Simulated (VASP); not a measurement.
# Ba2SO (CuAu-ordered zincblende type (invented)) (P-4m2) in VASP: single point with PBE

Aim: the single point of Ba2SO (CuAu-ordered zincblende type (invented)) with PBE.

All numbers are computed with VASP 6.6.1; they aren't measurements. Logs are shortened: lines on timing, memory, paths and dates and some standing lists are left out, and cuts for length are marked.

**1. The cell of the first run**

The structure is tetragonal, space group P-4m2 (No. 115). Conventional cell: a = 4.584 Å, b = 4.584 Å, c = 6.472 Å, α = 90.00°, β = 90.00°, γ = 90.00°. Within 3.5 Å of O (site symmetry -4m2) lie 4 Ba at 2.64 Å. S (site symmetry -4m2) has 4 Ba at 3.00 Å within 3.9 Å. Within 3.5 Å of Ba (site symmetry 2mm) lie 2 O at 2.64 Å and 2 S at 3.00 Å.

**2. Single point, PBE**

The input, INCAR:

```
SYSTEM = Ba2SO
  PREC = Accurate
  ENCUT = 520
  EDIFF = 1E-6
  ISMEAR = 0
  SIGMA = 0.01
  LREAL = .False.
  LASPH = .True.
  NELM = 80
  ALGO = Normal
  ISIF = 2
  LWAVE = .False.
  LCHARG = .False.
  GGA = PE
  NBANDS = 24
```

The input, KPOINTS:

```
Automatic mesh
0
Gamma
  6 6 4
  0 0 0
```

The input, POSCAR:

```
Ba2SO
1.0
    4.5843095800      0.0000000000      0.0000000000
    0.0000000000      4.5843095800      0.0000000000
    0.0000000000      0.0000000000      6.4720438620
O S Ba
1 1 2
Direct
    0.0000000000      0.0000000000      0.0000000000
    0.5000000000      0.5000000000      0.5000000000
    0.0000000000      0.5000000000      0.2012474043
    0.5000000000      0.0000000000      0.7987525957
```

Potentials or basis: VASP PAW PBE potentials, release 64 (O, S, Ba_sv).

The run is started by

```console
$ cat potpaw_PBE.64/O/POTCAR potpaw_PBE.64/S/POTCAR potpaw_PBE.64/Ba_sv/POTCAR > POTCAR
$ mpirun -np 1 vasp_std > vasp.out
```

OUTCAR:

```text
SYSTEM = Ba2SO
   PREC = Accurate
   ENCUT = 520
   EDIFF = 1E-6
   ISMEAR = 0
   LREAL = .False.
   LASPH = .True.
   NELM = 80
   ISIF = 2
   GGA = PE

 ion  position               nearest neighbor table
   1  0.000  0.000  0.000-   3 2.64   4 2.64   3 2.64   4 2.64
   2  0.500  0.500  0.500-   3 3.00   4 3.00   4 3.00   3 3.00
   3  0.000  0.500  0.201-   1 2.64   1 2.64   2 3.00   2 3.00   4 4.16   4 4.16   4 4.16   4 4.16

   4  0.500  0.000  0.799-   1 2.64   1 2.64   2 3.00   2 3.00   3 4.16   3 4.16   3 4.16   3 4.16

  LATTYP: Found a simple tetragonal cell.
 ALAT       =     4.5843095800
 C/A-ratio  =     1.4117815887

  Lattice vectors:

 A1 = (   4.5843095800,   0.0000000000,   0.0000000000)
 A2 = (   0.0000000000,   4.5843095800,   0.0000000000)
 A3 = (   0.0000000000,   0.0000000000,   6.4720438620)

Analysis of symmetry for initial positions (statically):
=====================================================================
 Subroutine PRICEL returns:
 Original cell was already a primitive cell.

 Routine SETGRP: Setting up the symmetry group for a
 simple tetragonal supercell.

 Subroutine GETGRP returns: Found  8 space group operations
 (whereof  8 operations were pure point group operations)
 out of a pool of 16 trial point group operations.

The static configuration has the point symmetry D_2d.

Analysis of symmetry for dynamics (positions and initial velocities):
=====================================================================
 Subroutine PRICEL returns:
 Original cell was already a primitive cell.

 Routine SETGRP: Setting up the symmetry group for a
 simple tetragonal supercell.

 Subroutine GETGRP returns: Found  8 space group operations
 (whereof  8 operations were pure point group operations)
 out of a pool of 16 trial point group operations.

The dynamic configuration has the point symmetry D_2d.

 Subroutine INISYM returns: Found  8 space group operations
 (whereof  8 operations are pure point group operations),
 and found     1 'primitive' translations

----------------------------------------------------------------------------------------

                                     Primitive cell

  volume of cell :     136.0158

  direct lattice vectors                    reciprocal lattice vectors
     4.584309580  0.000000000  0.000000000     0.218135356  0.000000000  0.000000000
     0.000000000  4.584309580  0.000000000     0.000000000  0.218135356  0.000000000
     0.000000000  0.000000000  6.472043862     0.000000000  0.000000000  0.154510696

  length of vectors
     4.584309580  4.584309580  6.472043862     0.218135356  0.218135356  0.154510696

  position of ions in fractional coordinates (direct lattice)
     0.000000000  0.000000000  0.000000000
     0.500000000  0.500000000  0.500000000
     0.000000000  0.500000000  0.201247404
     0.500000000  0.000000000  0.798752596

  ion indices of the primitive-cell ions
   primitive index   ion index
                 1           1
                 2           2
                 3           3
                 4           4

----------------------------------------------------------------------------------------

 KPOINTS: Automatic mesh

Automatic generation of k-mesh.
 Grid dimensions read from file:
 generate k-points for:    6    6    4

 Generating k-lattice:

  Cartesian coordinates                     Fractional coordinates (reciprocal lattice)
     0.036355893  0.000000000  0.000000000     0.166666667  0.000000000  0.000000000
     0.000000000  0.036355893  0.000000000     0.000000000  0.166666667  0.000000000
     0.000000000  0.000000000  0.038627674     0.000000000  0.000000000  0.250000000

  Length of vectors
     0.036355893  0.036355893  0.038627674

  Shift w.r.t. Gamma in fractional coordinates (k-lattice)
     0.000000000  0.000000000  0.000000000

 Subroutine IBZKPT returns following result:
 ===========================================

 Found     30 irreducible k-points:

 Following reciprocal coordinates:
            Coordinates               Weight
  0.000000  0.000000  0.000000      1.000000
  0.166667  0.000000  0.000000      4.000000
  0.333333  0.000000  0.000000      4.000000
  0.500000  0.000000  0.000000      2.000000
  0.166667  0.166667  0.000000      4.000000
  0.333333  0.166667  0.000000      8.000000
[... 16 lines left out ...]
  0.333333  0.000000  0.500000      4.000000
  0.500000  0.000000  0.500000      2.000000
 [... further k-points ...]
   k-points           NKPTS =     30   k-points in BZ     NKDIM =     30   number of bands    NBANDS=     24
   number of dos      NEDOS =    301   number of ions     NIONS =      4
   total plane-waves  NPLWV =  62208
   dimension x,y,z NGX =    36 NGY =   36 NGZ =   48
   dimension x,y,z NGXF=    72 NGYF=   72 NGZF=   96
   ions per type =               1   1   2
   NGX,Y,Z   is equivalent  to a cutoff of  13.06, 13.06, 12.33 a.u.
   NGXF,Y,Z  is equivalent  to a cutoff of  26.11, 26.11, 24.66 a.u.
 SYSTEM =  Ba2SO
   PREC   = accura    normal or accurate (medium, high low for compatibility)
   ISTART =      0    job   : 0-new  1-cont  2-samecut
   ICHARG =      2    charge: 1-file 2-atom 10-const
   ISPIN  =      1    spin polarized calculation?
   LNONCOLLINEAR =      F non collinear calculations
   LSORBIT =      F    spin-orbit coupling
   LASPH  =      T    aspherical Exc in radial PAW
   ENCUT  =  520.0 eV  38.22 Ry    6.18 a.u.   8.52  8.52 12.03*2*pi/ulx,y,z
   NELM   =     80;   NELMIN=  2; NELMDL= -5     # of ELM steps
   EDIFF  = 0.1E-05   stopping-criterion for ELM
   LREAL  =      F    real-space projection
   EDIFFG = 0.1E-04   stopping-criterion for IOM
   NSW    =      0    number of steps for IOM
   IBRION =     -1    ionic relax: 0-MD 1-quasi-New 2-CG
   NFREE  =      0    steps in history (QN), initial steepest desc. (CG)
   ISIF   =      2    stress and relaxation
   ISYM   =      2    0-nonsym 1-usesym 2-fastsym
   POTIM  = 0.5000    time-step for ionic-motion
   TEBEG  =    0.0;   TEEND  =   0.0 temperature during run
   PSTRESS=    0.0 pullay stress
   NELECT =      32.0000    total number of electrons
   NUPDOWN=      -1.0000    fix difference up-down
   EMIN   =  10.00;   EMAX   =-10.00  energy-range for DOS
   EFERMI =   0.00;   METHOD = LEGACY
   ISMEAR =     0;   SIGMA  =   0.01  broadening in eV -4-tet -1-fermi 0-gaus
   EFERMI_NEDOS =   21; number of points for ismear=-14 and -15
   IALGO  =     38    algorithm
   IMIX   =      4    mixing-type and parameters
     AMIX     =   0.40;   BMIX     =  1.00
     AMIX_MAG =   1.60;   BMIX_MAG =  1.00
  volume/ion in A,a.u.               =      34.00       229.47
  Fermi-wavevector in a.u.,A,eV,Ry     =   1.010637  1.909826 13.896806  1.021386
  Thomas-Fermi vector in A             =   2.143638
   LORBIT       =      0    0 simple, 1 ext, 2 COOP (PROOUT), +10 PAW based schemes
   GGA     = PE    functional components
   LHFCALC =     F    Hartree Fock is set to
   AEXX    =    0.0000 exact exchange contribution
   IVDW    =     0    specifies the selected vdW correction
   LEPSILON=     F    determine dielectric tensor
   LRPA    =     F    only Hartree local field effects (RPA)
 non-spin polarized calculation
 Gauss-broadening in eV      SIGMA  =   0.01
  energy-cutoff  :      520.00
  volume of cell :      136.02
 maximum number of plane-waves:      3700
 NGX is ok and might be reduce to    36
   NGX = 17   NGY = 17   NGZ = 25

 number of electron      31.9999998 magnetization

 Free energy of the ion-electron system (eV)
  ---------------------------------------------------
  ext. energy  EPLUGINS =         0.00000000
  ---------------------------------------------------
  free energy    TOTEN  =       -21.25037866 eV

  energy without entropy =      -21.25037866  energy(sigma->0) =      -21.25037866

 E-fermi :   0.4680     XC(G=0):  -7.7949

 val. band max:        0.4254448789   @ k =   0.5000   0.5000   0.5000
 cond. band min:       2.5166485846   @ k =   0.0000   0.0000   0.0000
 fundamental gap:      2.0912037058
 Fermi energy:         0.4680189149

 k-point     1 :       0.0000    0.0000    0.0000
  band No.  band energies     occupation
      1     -25.5927      2.00000
      2     -25.4919      2.00000
      3     -14.6699      2.00000
      4     -11.2517      2.00000
      5     -10.9670      2.00000
      6     -10.9670      2.00000
[... 16 lines left out ...]
     23       6.6515      0.00000
     24       7.5932      0.00000

 k-point     2 :       0.1667    0.0000    0.0000
  band No.  band energies     occupation
      1     -25.5819      2.00000
      2     -25.4945      2.00000
      3     -14.7205      2.00000
      4     -11.3199      2.00000
      5     -11.0567      2.00000
      6     -10.9473      2.00000
[... 16 lines left out ...]
     23       6.9004      0.00000
     24       7.7417      0.00000

 k-point     3 :       0.3333    0.0000    0.0000
  band No.  band energies     occupation
      1     -25.5554      2.00000
      2     -25.5046      2.00000
      3     -14.8203      2.00000
      4     -11.4655      2.00000
      5     -11.1282      2.00000
      6     -10.9027      2.00000
[... 16 lines left out ...]
     23       6.9664      0.00000
     24       7.5297      0.00000

 k-point     4 :       0.5000    0.0000    0.0000
  band No.  band energies     occupation
      1     -25.5288      2.00000
      2     -25.5229      2.00000
      3     -14.8695      2.00000
      4     -11.5457      2.00000
      5     -11.1192      2.00000
      6     -10.8765      2.00000
[... 16 lines left out ...]
     23       6.6406      0.00000
     24       7.4215      0.00000

 k-point     5 :       0.1667    0.1667    0.0000
  band No.  band energies     occupation
      1     -25.5720      2.00000
      2     -25.4962      2.00000
      3     -14.7704      2.00000
      4     -11.3889      2.00000
      5     -11.0577      2.00000
      6     -10.9956      2.00000
[... 451 lines left out ...]
 k-point    22 :       0.1667    0.0000    0.5000
  band No.  band energies     occupation
      1     -25.5737      2.00000
      2     -25.5029      2.00000
      3     -14.7141      2.00000
      4     -11.4871      2.00000
      5     -10.9260      2.00000
      6     -10.8824      2.00000
[... 16 lines left out ...]
     23       6.5964      0.00000
     24       7.0721      0.00000

 k-point    23 :       0.3333    0.0000    0.5000
  band No.  band energies     occupation
      1     -25.5506      2.00000
      2     -25.5093      2.00000
      3     -14.8207      2.00000
      4     -11.6769      2.00000
      5     -10.8935      2.00000
      6     -10.7953      2.00000
[... 16 lines left out ...]
     23       6.2061      0.00000
     24       7.2273      0.00000

 k-point    24 :       0.5000    0.0000    0.5000
  band No.  band energies     occupation
      1     -25.5287      2.00000
      2     -25.5228      2.00000
      3     -14.8729      2.00000
      4     -11.7595      2.00000
      5     -10.8756      2.00000
      6     -10.7747      2.00000
[... 16 lines left out ...]
     23       6.6171      0.00000
     24       6.7759      0.00000

 [... further k-points ...]
[... 5 lines left out ...]
  --------------------------------------------------------------------------------------
  -------------------------------------------------------------------------------------
  Total        0.3817039      0.3817039      0.3203169      0.0000000     -0.0000000      0.0000000
  in kB        4.4962226      4.4962226      3.7731238      0.0000000     -0.0000000      0.0000000
  external PRESSURE =       4.2551897 kB  Pullay stress =       0.0000000 kB

 VOLUME and BASIS-vectors are now :
 -----------------------------------------------------------------------------
  energy-cutoff  :      520.00
  volume of cell :      136.02
      direct lattice vectors                 reciprocal lattice vectors
     4.584309580  0.000000000  0.000000000     0.218135356  0.000000000  0.000000000
     0.000000000  4.584309580  0.000000000     0.000000000  0.218135356  0.000000000
     0.000000000  0.000000000  6.472043862     0.000000000  0.000000000  0.154510696

 POSITION                                       TOTAL-FORCE (eV/Angst)
 -----------------------------------------------------------------------------------
      0.00000      0.00000      0.00000         0.000000     -0.000000      0.000000
      2.29215      2.29215      3.23602         0.000000      0.000000      0.000000
      0.00000      2.29215      1.30248         0.000000     -0.000000      0.069465
      2.29215      0.00000      5.16956         0.000000     -0.000000     -0.069465
 -----------------------------------------------------------------------------------
    total drift:                                0.000000      0.000000     -0.000000

  FREE ENERGIE OF THE ION-ELECTRON SYSTEM (eV)
  ---------------------------------------------------
  free  energy   TOTEN  =       -21.2503786586 eV

  energy  without entropy=      -21.2503786586  energy(sigma->0) =      -21.25037866
```

Wall time 58 s (1 thread of Intel Xeon Platinum 8488C (Sapphire Rapids), shared host); peak memory 0.29 GiB.

Results:

```yaml
Free_energy: -21.2504 eV
Pressure: 0.4 GPa
Largest_force: 0.069 eV/Å
Band_gap_on_the_k_mesh: 2.09 eV (least direct gap 2.18 eV)
```

Forces in eV/Å, atoms in the order of the input:
```
O    0.000  0.000  0.000
S    0.000  0.000  0.000
Ba   0.000  0.000  0.069
Ba   0.000  0.000 -0.069
```

Levels at points of the mesh, in eV from the valence-band top:
```csv
k point,band 14,band 15,band 16,band 17,band 18,band 19
"(0.00, 0.00, 0.00)",-0.96,-0.09,-0.09,2.09,3.32,4.23
"(0.50, 0.00, 0.00)",-0.61,-0.59,-0.42,3.31,4.22,4.57
"(0.50, 0.50, 0.00)",-0.26,-0.26,0.00,3.29,3.65,4.39
"(0.00, 0.00, 0.50)",-0.65,-0.46,-0.46,3.24,3.84,4.37
"(0.50, 0.00, 0.50)",-0.64,-0.59,-0.53,3.30,4.77,5.02
"(0.50, 0.50, 0.50)",-0.71,-0.47,0.00,3.26,3.74,3.83
```

Caveat: spin-orbit coupling is left out, which moves the levels of the heavy elements. A k mesh can miss the band edges.
